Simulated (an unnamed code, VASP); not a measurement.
# Ta (generalised stacking fault on (110) of Ta): VASP beside the unnamed code, part 2 of 2

Aim: how closely do two programs agree when they are given the same cell, functional and k mesh? The cell is taken from a series of runs on this material, whose earlier steps may have relaxed, scaled, displaced or heated it; both programs get it as it stands.

VASP 6.6.1 and the unnamed code.

So far. Step 2 (VASP: single point, PBE, pair 1): The run ends at a pressure of 1.20 GPa, with forces up to 0.20 eV/Å.

### 5. VASP: single point, PBE, pair 2

Level of this step: PBE; plane waves and PAW (Ta_pv) (VASP).

With cell and atoms fixed, the geometry can't cause a difference; cores, projectors, grids and the points listed under the comparison can.

Contents of INCAR:

```
SYSTEM = Ta
PREC = Accurate
ENCUT = 500
EDIFF = 1E-06
NELM = 120
ISMEAR = -1
SIGMA = 0.1
LREAL = .FALSE.
ALGO = Normal
GGA = PE
NBANDS = 81
LASPH = .TRUE.
LORBIT = 11
LWAVE = .FALSE.
LCHARG = .FALSE.
ISIF = 2
GGA_COMPAT = .FALSE.
KPAR = 2
```

Contents of POSCAR:

```
Ta
1.0
    2.8752000000      0.0000000000      0.0000000000
   -0.9584000000      2.7107700000      0.0000000000
    1.9168000000      0.0000000000     28.1711300000
Ta
12
Direct
    0.8802700000      0.0000000000      0.1795900000
    0.3250200000      0.5000000000      0.2624700000
    0.7699600000      0.0000000000      0.3450500000
    0.2144900000      0.5000000000      0.4282500000
    0.6591500000      0.0000000000      0.5112800000
    0.1038100000      0.5000000000      0.5942900000
    0.5484300000      0.0000000000      0.6773500000
    0.9930900000      0.5000000000      0.7603600000
    0.4377500000      0.0000000000      0.8433900000
    0.8822800000      0.5000000000      0.9265900000
    0.3272200000      0.0000000000      0.0091700000
    0.7719700000      0.5000000000      0.0920500000
```

Contents of KPOINTS:

```
Automatic mesh
0
Gamma
10 10 1
0 0 0
```

PAW data sets: Ta_pv (PBE family, release 64).

Launch:

```
> mpirun -np 2 vasp_std
```

Numbers of over 12 decimals in the logs are rounded to 6 here.

Output:

```text
[... set-up lines as in an earlier step ...]
 entering main loop
       N       E                     dE             d eps       ncg     rms          rms(c)
DAV:   1     0.142210052806E+04    0.14221E+04   -0.71018E+04  8424   0.166E+03
DAV:   2    -0.676262570781E+02   -0.14897E+04   -0.14497E+04  8889   0.514E+02
DAV:   3    -0.144659556007E+03   -0.77033E+02   -0.72079E+02 10373   0.992E+01
DAV:   4    -0.147333043882E+03   -0.26735E+01   -0.26066E+01  9976   0.161E+01
[...]
DAV:  25    -0.141708198680E+03    0.91207E-06   -0.11846E-05  8536   0.204E-02    0.141E-02
DAV:  26    -0.141708196843E+03    0.18374E-05   -0.10796E-05  8080   0.167E-02    0.454E-03
DAV:  27    -0.141708196600E+03    0.24233E-06   -0.20108E-06  5784   0.734E-03
   1 F= -.14170820E+03 E0= -.14145851E+03  d E =-.499366E+00
```

OUTCAR, selected parts (step 5):

```text
  Total        0.9897747      1.5851451      1.9957855     -0.9004771      0.0552466      0.5159251
  in kB        7.2224069     11.5668371     14.5632885     -6.5707999      0.4031356      3.7647163
  external PRESSURE =      11.1175108 kB  Pullay stress =       0.0000000 kB

 POSITION                                       TOTAL-FORCE (eV/Angst)
 -----------------------------------------------------------------------------------
      2.87519      0.00000      5.05925         0.312277      0.223347      0.001575
      0.95840      1.35539      7.39408        -0.055296     -0.099449     -0.000193
      2.87518      0.00000      9.72045         0.001408      0.026507     -0.003650
      0.95837      1.35539     12.06429         0.008515     -0.008407      0.001764
      2.87521      0.00000     14.40334        -0.005512     -0.000197     -0.001728
      0.95841      1.35539     16.74182         0.006895      0.005033      0.003268
      2.87519      0.00000     19.08171        -0.006895     -0.005033     -0.003268
      3.83359      1.35539     21.42020         0.005512      0.000197      0.001728
      2.87523      0.00000     23.75925        -0.008515      0.008407     -0.001764
      3.83362      1.35539     26.10309        -0.001408     -0.026507      0.003650
      0.95840      0.00000      0.25833         0.055296      0.099449      0.000193
      1.91681      1.35539      2.59315        -0.312277     -0.223347     -0.001575
 -----------------------------------------------------------------------------------
    total drift:                                0.000003      0.000003      0.000002

  FREE ENERGIE OF THE ION-ELECTRON SYSTEM (eV)
  ---------------------------------------------------
  free  energy   TOTEN  =      -141.7081966003 eV

  energy  without entropy=     -141.2088310902  energy(sigma->0) =     -141.45851385

[... 1 part as in an earlier step ...]

[... 2 further parts left out ...]
[key lines of the parts left out:]
E-fermi :   5.3942
```

The run ends at a pressure of 1.11 GPa, with forces up to 0.38 eV/Å.

### 6. The unnamed code: single point, PBE, pair 2

The same cell, functional, mesh and smearing now go to the unnamed code, which takes its cutoff from its data sets.

The cell is taken from a series of runs on this material, whose earlier steps may have relaxed, scaled, displaced or heated it; both programs get it as it stands.

Contents of input.yaml:

```yaml
crystal:
  lattice:
    - [2.8752, 0.0, 0.0]
    - [-0.9584, 2.71077, 0.0]
    - [1.9168, 0.0, 28.17113]
  atoms:
    - { symbol: Ta, position: [0.88027, 0.0, 0.17959] }
    - { symbol: Ta, position: [0.32502, 0.5, 0.26247] }
    - { symbol: Ta, position: [0.76996, 0.0, 0.34505] }
    - { symbol: Ta, position: [0.21449, 0.5, 0.42825] }
    - { symbol: Ta, position: [0.65915, 0.0, 0.51128] }
    - { symbol: Ta, position: [0.10381, 0.5, 0.59429] }
    - { symbol: Ta, position: [0.54843, 0.0, 0.67735] }
    - { symbol: Ta, position: [0.99309, 0.5, 0.76036] }
    - { symbol: Ta, position: [0.43775, 0.0, 0.84339] }
    - { symbol: Ta, position: [0.88228, 0.5, 0.92659] }
    - { symbol: Ta, position: [0.32722, 0.0, 0.00917] }
    - { symbol: Ta, position: [0.77197, 0.5, 0.09205] }
kpoints:
  mp_grid: { grid: [10, 10, 1] }
hamiltonian:
  xc: pbe
scf:
  occupations: { method: fermi_dirac, width: 0.1 }
output:
  forces: true
  stress: true
  populations: true
  dos:
    method: { smearing: { sigma: 0.08 } }
    de: 0.1
    projected: { site_lists: { Ta: [Ta] } }
  eigenvalues: true
  write_density: true
  write_potential: true
  volumetric_format: npy
```

Launch:

```
> dft run input.yaml --threads 6 --pin off --max-ram 102400MiB --backend cuda --events-out ev --progress --plain --runs-dir out
```

Output:

```text
[...]
GPU FFT provider: cuFFT
GPU libraries: cuBLAS 13.8.2, cuFFT 12.4.0, cuSOLVER 12.3.4
Crystal: 12 atoms, lattice volume = 219.566 Å³
Basis set: ecut = 420 eV, 4299 PW (Γ), exchange–correlation on 40×40×384 points (8 copies of the dense FFT grid, shifted against one another)
Bands: 94, of which v1, the nominal top of the filled ones, is band 78 counted from 1 (77 counted from 0)
[...]
--- Löwdin populations: 12 sites ---
  site symbol       q [e]
     0     Ta     12.9134
     1     Ta     12.9023
     2     Ta     12.9096
     3     Ta     12.9066
     4     Ta     12.9078
     5     Ta     12.9073
     6     Ta     12.9073
     7     Ta     12.9078
     8     Ta     12.9066
     9     Ta     12.9096
    10     Ta     12.9023
    11     Ta     12.9134
  spilling = 0.007088 (of n_electrons = 156.000000)
[key lines of the parts left out:]
SCF converged after 7 iterations
Free energy (F): -119186.965047 eV
Fermi energy:    18.344865 eV
P = ⅓ Tr σ = 1.0234 GPa (10.234 kbar)
```

Elapsed: 14 s, on 1 × NVIDIA H100 80GB HBM3 with 6 threads of AMD EPYC 7R13 (Zen 3), shared host; peak memory 1 GiB.

### 7. Side by side

What differs besides the data sets and the points named for the pairs above, as far as they apply: the data sets hold 156 valence electrons in the unnamed code (on its default PAW (the set named soft_2) files) and 132 in VASP. Total energies have different zeros and are not compared.

Both answers:

| quantity | unnamed code | VASP | difference |
| --- | --- | --- | --- |
| pressure (GPa) | 1.02 | 1.11 | -0.09 |

Forces on 7 of the 12 atoms, those with the largest forces and the largest differences (eV/Å; atoms numbered as in POSCAR):

| atom | unnamed code x, y, z | VASP x, y, z |
| --- | --- | --- |
| Ta1 | 0.314, 0.223, 0.002 | 0.312, 0.223, 0.002 |
| Ta2 | -0.056, -0.100, 0.000 | -0.055, -0.099, 0.000 |
| Ta3 | 0.001, 0.026, -0.004 | 0.001, 0.027, -0.004 |
| Ta9 | -0.008, 0.008, -0.001 | -0.009, 0.008, -0.002 |
| Ta10 | -0.001, -0.026, 0.004 | -0.001, -0.027, 0.004 |
| Ta11 | 0.056, 0.100, 0.000 | 0.055, 0.099, 0.000 |
| Ta12 | -0.314, -0.223, -0.002 | -0.312, -0.223, -0.002 |

The forces differ by 0.5 meV/Å r.m.s., which is 0.5 % of the r.m.s. force of 0.095 eV/Å (both taken over all components).

### 8. VASP: single point, PBE, pair 3

With cell and atoms fixed, the geometry can't cause a difference; cores, projectors, grids and the points listed under the comparison can.

INCAR is that of step 5.

Contents of POSCAR:

```
Ta
1.0
    2.8752000000      0.0000000000      0.0000000000
   -0.9584000000      2.7107700000      0.0000000000
    2.1564000000      0.0000000000     28.1711300000
Ta
12
Direct
    0.8657300000      0.0000000000      0.1790300000
    0.3036300000      0.5000000000      0.2618200000
    0.7415100000      0.0000000000      0.3446400000
    0.1790500000      0.5000000000      0.4279300000
    0.6166800000      0.0000000000      0.5110900000
    0.0543300000      0.5000000000      0.5942300000
    0.4919300000      0.0000000000      0.6774100000
    0.9295800000      0.5000000000      0.7605500000
    0.3672100000      0.0000000000      0.8437100000
    0.8047500000      0.5000000000      0.9270000000
    0.2426300000      0.0000000000      0.0098200000
    0.6805300000      0.5000000000      0.0926100000
```

KPOINTS is that of step 5.

Launch:

```
> mpirun -np 2 vasp_std
```

Output:

```text
[... set-up lines as in an earlier step ...]
 entering main loop
       N       E                     dE             d eps       ncg     rms          rms(c)
DAV:   1     0.141545609639E+04    0.14155E+04   -0.70578E+04  8424   0.166E+03
DAV:   2    -0.678765364775E+02   -0.14833E+04   -0.14442E+04  8841   0.514E+02
DAV:   3    -0.144810770422E+03   -0.76934E+02   -0.72199E+02 10480   0.991E+01
DAV:   4    -0.147406307544E+03   -0.25955E+01   -0.25306E+01 10000   0.158E+01
[...]
DAV:  26    -0.141785640471E+03    0.94102E-05   -0.87069E-05 11008   0.494E-02    0.101E-02
DAV:  27    -0.141785638707E+03    0.17632E-05   -0.11807E-05  7680   0.124E-02    0.539E-03
DAV:  28    -0.141785638603E+03    0.10391E-06   -0.67681E-07  5720   0.319E-03
   1 F= -.14178564E+03 E0= -.14153626E+03  d E =-.498750E+00
```

From OUTCAR (step 8):

```text
  Total        0.9289984      1.5826874      1.4218616     -0.6418662      0.0652868      0.7153791
  in kB        6.7789205     11.5489030     10.3753539     -4.6837112      0.4763990      5.2201364
  external PRESSURE =       9.5677258 kB  Pullay stress =       0.0000000 kB

 POSITION                                       TOTAL-FORCE (eV/Angst)
 -----------------------------------------------------------------------------------
      2.87521      0.00000      5.04348         0.433006      0.256375      0.001923
      0.95839      1.35539      7.37577        -0.075918     -0.110786      0.003191
      2.87517      0.00000      9.70890         0.004157      0.031753     -0.000861
      0.95839      1.35539     12.05527         0.010813     -0.009931      0.002169
      2.87519      0.00000     14.39798        -0.004980     -0.000657     -0.001201
      0.95841      1.35539     16.74013         0.006516      0.003922      0.001030
      2.87516      0.00000     19.08341        -0.006516     -0.003922     -0.001030
      3.83358      1.35539     21.42555         0.004980      0.000657      0.001201
      2.87518      0.00000     23.76826        -0.010813      0.009931     -0.002169
      3.83360      1.35539     26.11464        -0.004157     -0.031753      0.000861
      0.71879      0.00000      0.27664         0.075918      0.110786     -0.003191
      1.67716      1.35539      2.60893        -0.433006     -0.256375     -0.001923
 -----------------------------------------------------------------------------------
    total drift:                               -0.000035     -0.000002      0.000011

  FREE ENERGIE OF THE ION-ELECTRON SYSTEM (eV)
  ---------------------------------------------------
  free  energy   TOTEN  =      -141.7856386034 eV

  energy  without entropy=     -141.2868881439  energy(sigma->0) =     -141.53626337

[... 1 part as in an earlier step ...]

[... 2 further parts left out ...]
[key lines of the parts left out:]
E-fermi :   5.3885
```

The run ends at a pressure of 0.96 GPa, with forces up to 0.50 eV/Å.

### 9. The unnamed code: single point, PBE, pair 3

The same cell, functional, mesh and smearing now go to the unnamed code, which takes its cutoff from its data sets.

The cell is taken from a series of runs on this material, whose earlier steps may have relaxed, scaled, displaced or heated it; both programs get it as it stands.

input.yaml, the sections that differ from step 6:

```yaml
crystal:
  lattice:
    - [2.8752, 0.0, 0.0]
    - [-0.9584, 2.71077, 0.0]
    - [2.1564, 0.0, 28.17113]
  atoms:
    - { symbol: Ta, position: [0.86573, 0.0, 0.17903] }
    - { symbol: Ta, position: [0.30363, 0.5, 0.26182] }
    - { symbol: Ta, position: [0.74151, 0.0, 0.34464] }
    - { symbol: Ta, position: [0.17905, 0.5, 0.42793] }
    - { symbol: Ta, position: [0.61668, 0.0, 0.51109] }
    - { symbol: Ta, position: [0.05433, 0.5, 0.59423] }
    - { symbol: Ta, position: [0.49193, 0.0, 0.67741] }
    - { symbol: Ta, position: [0.92958, 0.5, 0.76055] }
    - { symbol: Ta, position: [0.36721, 0.0, 0.84371] }
    - { symbol: Ta, position: [0.80475, 0.5, 0.927] }
    - { symbol: Ta, position: [0.24263, 0.0, 0.00982] }
    - { symbol: Ta, position: [0.68053, 0.5, 0.09261] }
# kpoints, hamiltonian, scf, output: as in step 6
```

Launch:

```
> dft run input.yaml --threads 6 --pin off --max-ram 102400MiB --backend cuda --events-out ev --progress --plain --runs-dir out
```

Output:

```text
[...]
GPU FFT provider: cuFFT
GPU libraries: cuBLAS 13.8.2, cuFFT 12.4.0, cuSOLVER 12.3.4
Crystal: 12 atoms, lattice volume = 219.566 Å³
Basis set: ecut = 420 eV, 4305 PW (Γ), exchange–correlation on 40×40×384 points (8 copies of the dense FFT grid, shifted against one another)
Bands: 94, of which v1, the nominal top of the filled ones, is band 78 counted from 1 (77 counted from 0)
[...]
--- Löwdin populations: 12 sites ---
  site symbol       q [e]
     0     Ta     12.9110
     1     Ta     12.9037
     2     Ta     12.9089
     3     Ta     12.9066
     4     Ta     12.9074
     5     Ta     12.9070
     6     Ta     12.9070
     7     Ta     12.9074
     8     Ta     12.9066
     9     Ta     12.9089
    10     Ta     12.9037
    11     Ta     12.9110
  spilling = 0.007122 (of n_electrons = 156.000000)
[key lines of the parts left out:]
SCF converged after 6 iterations
Free energy (F): -119187.042921 eV
Fermi energy:    18.339107 eV
P = ⅓ Tr σ = 0.8706 GPa (8.706 kbar)
```

Wall time 11 s (1 × NVIDIA H100 80GB HBM3 with 6 threads of AMD EPYC 7R13 (Zen 3), shared host); peak memory 1 GiB.

### 10. Differences

What differs besides the data sets and the points named for the pairs above, as far as they apply: the data sets hold 156 valence electrons in the unnamed code (on its default PAW (the set named soft_2) files) and 132 in VASP. Total energies have different zeros and are not compared.

Compared:

| quantity | unnamed code | VASP | difference |
| --- | --- | --- | --- |
| pressure (GPa) | 0.87 | 0.96 | -0.09 |

Forces on 7 of the 12 atoms, those with the largest forces and the largest differences (eV/Å; atoms numbered as in POSCAR):

| atom | unnamed code x, y, z | VASP x, y, z |
| --- | --- | --- |
| Ta1 | 0.435, 0.256, 0.002 | 0.433, 0.256, 0.002 |
| Ta2 | -0.076, -0.111, 0.004 | -0.076, -0.111, 0.003 |
| Ta3 | 0.004, 0.032, -0.001 | 0.004, 0.032, -0.001 |
| Ta9 | -0.011, 0.010, -0.002 | -0.011, 0.010, -0.002 |
| Ta10 | -0.004, -0.032, 0.001 | -0.004, -0.032, 0.001 |
| Ta11 | 0.076, 0.111, -0.004 | 0.076, 0.111, -0.003 |
| Ta12 | -0.435, -0.256, -0.002 | -0.433, -0.256, -0.002 |

The forces differ by 0.5 meV/Å r.m.s., which is 0.4 % of the r.m.s. force of 0.123 eV/Å (both taken over all components).

### 11. Outcome

```
r.m.s. force difference (single point, PBE, pair 1) : 0.46 meV/Å
r.m.s. force difference (single point, PBE, pair 2) : 0.5 meV/Å
r.m.s. force difference (single point, PBE, pair 3) : 0.49 meV/Å
```

**Reading.** The r.m.s. force difference is 0.5 meV/Å (single point, PBE, pair 2), within the 12 meV/Å picked in this series as the mark of a large difference. The data sets hold unlike numbers of valence electrons (156 in the unnamed code and 132 in VASP), so part of the differences may come from the potentials. Such differences can come from data sets, numerical settings and the points named under the comparisons, not from the functional's error against experiment.

[Lines on the potential files, build, host, timing and source positions are cut from VASP's logs without a mark.]

[Logs are printed without paths, hosts, clocks, repeated set-up lines and the standing remarks that a program may print on its own settings, such as how far it seeks lower states.]

[Hosts, paths, dates, database ids (printed as entryN), source tags and the programs' standing remarks are cut or masked in the printed files.]

[VASP runs that did not converge can be left out without a line of their own.]
